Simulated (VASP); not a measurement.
OSZICAR of a VASP run for the elastic constants of CsI (CsCl type) by finite differences (IBRION = 6), where each ionic step is a small set strain or displacement:

### OSZICAR
```
...
DAV:   3    -0.577300794683E+01    0.26184E-01   -0.84185E-02   464   0.167E+00    0.364E-01
DAV:   4    -0.577286417722E+01    0.14377E-03   -0.13640E-03   484   0.255E-01    0.253E-01
DAV:   5    -0.577279088836E+01    0.73289E-04   -0.53704E-04   500   0.160E-01    0.376E-02
DAV:   6    -0.577278222639E+01    0.86620E-05   -0.46010E-05   476   0.436E-02    0.165E-02
DAV:   7    -0.577278581881E+01   -0.35924E-05   -0.85229E-06   460   0.212E-02    0.480E-03
DAV:   8    -0.577278681937E+01   -0.10006E-05   -0.10212E-06   500   0.710E-03    0.258E-03
DAV:   9    -0.577278675401E+01    0.65362E-07   -0.10540E-07   320   0.223E-03
   7 F= -.57727868E+01 E0= -.57727868E+01  d E =-.869352E-12
       N       E                     dE             d eps       ncg     rms          rms(c)
DAV:   1    -0.580727701244E+01   -0.34490E-01   -0.11927E+00   964   0.660E+00    0.793E-01
DAV:   2    -0.578327491657E+01    0.24002E-01   -0.29340E-02  1104   0.121E+00    0.426E-01
DAV:   3    -0.577382451210E+01    0.94504E-02   -0.31631E-02  1040   0.105E+00    0.201E-01
DAV:   4    -0.577376396046E+01    0.60552E-04   -0.61109E-04  1108   0.178E-01    0.159E-01
DAV:   5    -0.577371929808E+01    0.44662E-04   -0.18893E-04  1120   0.943E-02    0.260E-02
DAV:   6    -0.577371517370E+01    0.41244E-05   -0.27411E-05  1032   0.321E-02    0.155E-02
DAV:   7    -0.577371721908E+01   -0.20454E-05   -0.27288E-06  1104   0.126E-02    0.470E-03
DAV:   8    -0.577371748392E+01   -0.26484E-06   -0.70964E-07  1100   0.614E-03    0.164E-03
DAV:   9    -0.577371760324E+01   -0.11932E-06   -0.41944E-08   700   0.150E-03    0.282E-04
DAV:  10    -0.577371763234E+01   -0.29099E-07   -0.10611E-08   580   0.722E-04
   8 F= -.57737176E+01 E0= -.57737176E+01  d E =-.390133E-11
       N       E                     dE             d eps       ncg     rms          rms(c)
DAV:   1    -0.580383329865E+01   -0.30116E-01   -0.95510E-01  1008   0.560E+00    0.721E-01
DAV:   2    -0.578384863651E+01    0.19985E-01   -0.19825E-02  1076   0.104E+00    0.406E-01
DAV:   3    -0.577354136634E+01    0.10307E-01   -0.24607E-02  1140   0.108E+00    0.842E-02
DAV:   4    -0.577369401545E+01   -0.15265E-03   -0.12786E-03  1036   0.214E-01    0.532E-02
DAV:   5    -0.577371100476E+01   -0.16989E-04   -0.29966E-05  1212   0.490E-02    0.233E-02
DAV:   6    -0.577371817044E+01   -0.71657E-05   -0.33275E-05  1076   0.456E-02    0.156E-02
DAV:   7    -0.577371757960E+01    0.59084E-06   -0.29213E-06  1120   0.132E-02    0.398E-03
DAV:   8    -0.577371766006E+01   -0.80455E-07   -0.13536E-07   880   0.295E-03
   9 F= -.57737177E+01 E0= -.57737177E+01  d E =-.390121E-11
       N       E                     dE             d eps       ncg     rms          rms(c)
DAV:   1    -0.578845511505E+01   -0.14738E-01   -0.80477E-01  1020   0.518E+00    0.459E-01
DAV:   2    -0.577984814420E+01    0.86070E-02   -0.12228E-02  1100   0.834E-01    0.276E-01
DAV:   3    -0.577377805147E+01    0.60701E-02   -0.12517E-02  1132   0.772E-01    0.555E-02
DAV:   4    -0.577377953787E+01   -0.14864E-05   -0.79846E-04  1072   0.176E-01    0.366E-02
DAV:   5    -0.577373134279E+01    0.48195E-04   -0.74805E-05  1200   0.637E-02    0.115E-02
DAV:   6    -0.577372020045E+01    0.11142E-04   -0.24049E-05  1128   0.343E-02    0.626E-03
DAV:   7    -0.577371811485E+01    0.20856E-05   -0.18529E-06  1036   0.996E-03    0.164E-03
DAV:   8    -0.577371767222E+01    0.44263E-06   -0.37763E-08   728   0.153E-03    0.135E-03
DAV:   9    -0.577371763424E+01    0.37980E-07   -0.12224E-08   572   0.884E-04
  10 F= -.57737176E+01 E0= -.57737176E+01  d E =-.391367E-11
       N       E                     dE             d eps       ncg     rms          rms(c)
DAV:   1    -0.580374450446E+01   -0.30027E-01   -0.10769E+00   996   0.606E+00    0.721E-01
DAV:   2    -0.578383820854E+01    0.19906E-01   -0.20756E-02  1092   0.107E+00    0.406E-01
DAV:   3    -0.577353835656E+01    0.10300E-01   -0.24586E-02  1140   0.107E+00    0.835E-02
DAV:   4    -0.577369340002E+01   -0.15504E-03   -0.12959E-03  1016   0.214E-01    0.540E-02
DAV:   5    -0.577370983145E+01   -0.16431E-04   -0.29001E-05  1216   0.481E-02    0.235E-02
DAV:   6    -0.577371806146E+01   -0.82300E-05   -0.32522E-05  1072   0.457E-02    0.160E-02
DAV:   7    -0.577371757908E+01    0.48237E-06   -0.28567E-06  1124   0.130E-02    0.386E-03
DAV:   8    -0.577371766357E+01   -0.84492E-07   -0.13093E-07   856   0.291E-03
  11 F= -.57737177E+01 E0= -.57737177E+01  d E =-.391038E-11
       N       E                     dE             d eps       ncg     rms          rms(c)
DAV:   1    -0.578952556693E+01   -0.15808E-01   -0.84303E-01  1040   0.520E+00    0.459E-01
DAV:   2    -0.578050377213E+01    0.90218E-02   -0.12189E-02  1096   0.830E-01    0.276E-01
DAV:   3    -0.577381653853E+01    0.66872E-02   -0.12466E-02  1180   0.769E-01    0.550E-02
DAV:   4    -0.577379978362E+01    0.16755E-04   -0.80214E-04  1056   0.175E-01    0.361E-02
DAV:   5    -0.577372490573E+01    0.74878E-04   -0.72995E-05  1224   0.630E-02    0.108E-02
DAV:   6    -0.577371492433E+01    0.99814E-05   -0.21721E-05  1116   0.325E-02    0.567E-03
DAV:   7    -0.577371704297E+01   -0.21186E-05   -0.17103E-06  1068   0.964E-03    0.192E-03
DAV:   8    -0.577371758892E+01   -0.54595E-06   -0.44090E-08   704   0.162E-03    0.122E-03
DAV:   9    -0.577371756501E+01    0.23908E-07   -0.15031E-08   576   0.984E-04
  12 F= -.57737176E+01 E0= -.57737176E+01  d E =-.392137E-11
       N       E                     dE             d eps       ncg     rms          rms(c)
DAV:   1    -0.580371252398E+01   -0.29995E-01   -0.10699E+00   996   0.607E+00    0.721E-01
DAV:   2    -0.578386473099E+01    0.19848E-01   -0.20689E-02  1084   0.107E+00    0.406E-01
DAV:   3    -0.577353972253E+01    0.10325E-01   -0.24576E-02  1104   0.108E+00    0.834E-02
DAV:   4    -0.577369314231E+01   -0.15342E-03   -0.12847E-03  1076   0.214E-01    0.537E-02
DAV:   5    -0.577371035941E+01   -0.17217E-04   -0.29991E-05  1204   0.491E-02    0.231E-02
DAV:   6    -0.577371809024E+01   -0.77308E-05   -0.32235E-05  1092   0.452E-02    0.156E-02
DAV:   7    -0.577371758021E+01    0.51004E-06   -0.28444E-06  1124   0.130E-02    0.354E-03
DAV:   8    -0.577371765742E+01   -0.77212E-07   -0.12643E-07   884   0.287E-03
  13 F= -.57737177E+01 E0= -.57737177E+01  d E =-.390885E-11
       N       E                     dE             d eps       ncg     rms          rms(c)
DAV:   1    -0.578155509613E+01   -0.78375E-02   -0.75682E-01   456   0.532E+00    0.299E-01
DAV:   2    -0.577842540031E+01    0.31297E-02   -0.19042E-02   512   0.943E-01    0.190E-01
DAV:   3    -0.577468192854E+01    0.37435E-02   -0.32055E-03   532   0.403E-01    0.610E-02
DAV:   4    -0.577400370071E+01    0.67823E-03   -0.12444E-03   532   0.236E-01    0.175E-02
DAV:   5    -0.577405288547E+01   -0.49185E-04   -0.92177E-05   484   0.661E-02    0.653E-03
DAV:   6    -0.577407221557E+01   -0.19330E-04   -0.47854E-06   556   0.150E-02    0.225E-03
DAV:   7    -0.577408477834E+01   -0.12563E-04   -0.29742E-07   500   0.414E-03    0.105E-03
DAV:   8    -0.577408554546E+01   -0.76712E-06   -0.87396E-08   328   0.223E-03    0.402E-04
DAV:   9    -0.577408571199E+01   -0.16653E-06   -0.31092E-08   284   0.105E-03    0.844E-05
DAV:  10    -0.577408577728E+01   -0.65291E-07   -0.34053E-09   284   0.396E-04
  14 F= -.57740858E+01 E0= -.57740858E+01  d E =-.929174E-11
       N       E                     dE             d eps       ncg     rms          rms(c)
DAV:   1    -0.577226692834E+01    0.18188E-02   -0.12009E+00   432   0.603E+00    0.799E-02
DAV:   2    -0.577411243621E+01   -0.18455E-02   -0.19725E-02   452   0.847E-01    0.323E-02
DAV:   3    -0.577409860791E+01    0.13828E-04   -0.91545E-05   536   0.770E-02    0.233E-02
DAV:   4    -0.577408497285E+01    0.13635E-04   -0.55045E-05   500   0.519E-02    0.701E-03
DAV:   5    -0.577408576003E+01   -0.78719E-06   -0.77780E-06   504   0.159E-02    0.393E-03
DAV:   6    -0.577408583745E+01   -0.77421E-07   -0.14614E-07   448   0.325E-03
  15 F= -.57740858E+01 E0= -.57740858E+01  d E =-.917419E-11
       N       E                     dE             d eps       ncg     rms          rms(c)
DAV:   1    -0.577279861100E+01    0.12871E-02   -0.55356E-01   432   0.464E+00    0.110E-01
DAV:   2    -0.577409687933E+01   -0.12983E-02   -0.13776E-02   456   0.799E-01    0.417E-02
DAV:   3    -0.577409022882E+01    0.66505E-05   -0.86544E-05   532   0.829E-02    0.312E-02
DAV:   4    -0.577408263696E+01    0.75919E-05   -0.27438E-05   504   0.369E-02    0.123E-02
DAV:   5    -0.577408349583E+01   -0.85888E-06   -0.63510E-06   492   0.142E-02    0.268E-03
DAV:   6    -0.577408361842E+01   -0.12259E-06   -0.16767E-07   444   0.342E-03    0.186E-03
DAV:   7    -0.577408360060E+01    0.17819E-07   -0.80345E-08   272   0.231E-03
  16 F= -.57740836E+01 E0= -.57740836E+01  d E =-.929854E-11
       N       E                     dE             d eps       ncg     rms          rms(c)
DAV:   1    -0.577262041401E+01    0.14632E-02   -0.52566E-01   440   0.320E+00    0.152E-01
DAV:   2    -0.577412115229E+01   -0.15007E-02   -0.16114E-02   492   0.664E-01    0.547E-02
DAV:   3    -0.577409527878E+01    0.25874E-04   -0.14897E-04   516   0.868E-02    0.332E-02
DAV:   4    -0.577408122400E+01    0.14055E-04   -0.88552E-05   472   0.548E-02    0.130E-02
DAV:   5    -0.577408323765E+01   -0.20137E-05   -0.13348E-05   492   0.172E-02    0.454E-03
DAV:   6    -0.577408354978E+01   -0.31213E-06   -0.67511E-07   488   0.643E-03    0.260E-03
DAV:   7    -0.577408358826E+01   -0.38479E-07   -0.28949E-07   492   0.346E-03
  17 F= -.57740836E+01 E0= -.57740836E+01  d E =-.924273E-11
```

Q: Which electronic solver shows in the log?

A: It is blocked Davidson (ALGO = Normal, or the opening steps of other solvers). The INCAR had ALGO = Normal.

Q: Can the final energy be trusted as converged?

A: Self-consistency was reached, but the last energy is that of a slightly distorted geometry, not of the relaxed crystal (-5.77417 eV). It stopped with EDIFF = 1E-7, NELM = 100 (PBEsol GGA, plane waves, VASP's PBE PAW potentials (set 64)).

The compound is CsI in the CsCl type structure. It was relaxed first.
